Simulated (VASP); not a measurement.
Consider the following.

```xyz
2
Lattice="0.0000 2.3131 2.3131 2.3131 0.0000 2.3131 2.3131 2.3131 0.0000" Properties=species:S:1:pos:R:3 pbc="T T T"
Zn     0.0000     0.0000     0.0000
O      3.4697     3.4697     3.4697
```

The numbers are results of PBE GGA, VASP's PBE PAW potentials (set 64) (plane waves; VASP), not measurements. Run with 500 eV cut-off, Gaussian smearing of 0.050 eV, potentials Zn O.

Problem. Give the energies of bands 2 to 10 at the high-symmetry points, in eV from the valence-band maximum.

Solution. 
| band | Γ | X | U | L | W |
|---|---|---|---|---|---|
| 2 | -5.57 | -5.97 | -5.67 | -5.37 | -5.53 |
| 3 | -5.57 | -4.75 | -4.94 | -5.33 | -4.87 |
| 4 | -5.57 | -4.75 | -4.62 | -5.33 | -4.85 |
| 5 | -4.38 | -4.37 | -4.32 | -4.30 | -4.39 |
| 6 | -4.38 | -4.25 | -4.01 | -4.30 | -3.94 |
| 7 | 0.00 | -3.16 | -3.97 | -4.06 | -3.59 |
| 8 | 0.00 | -2.11 | -2.58 | -0.76 | -2.80 |
| 9 | 0.00 | -2.11 | -1.62 | -0.76 | -2.03 |
| 10 | 0.62 | 5.24 | 6.63 | 5.32 | 7.18 |

The gap is direct, 0.62 eV, from the valence maximum at Γ to the conduction minimum at Γ.

The structure comes from a computed database's ZnO entry (F-43m); how it stands against other phases isn't given here. It was relaxed first.
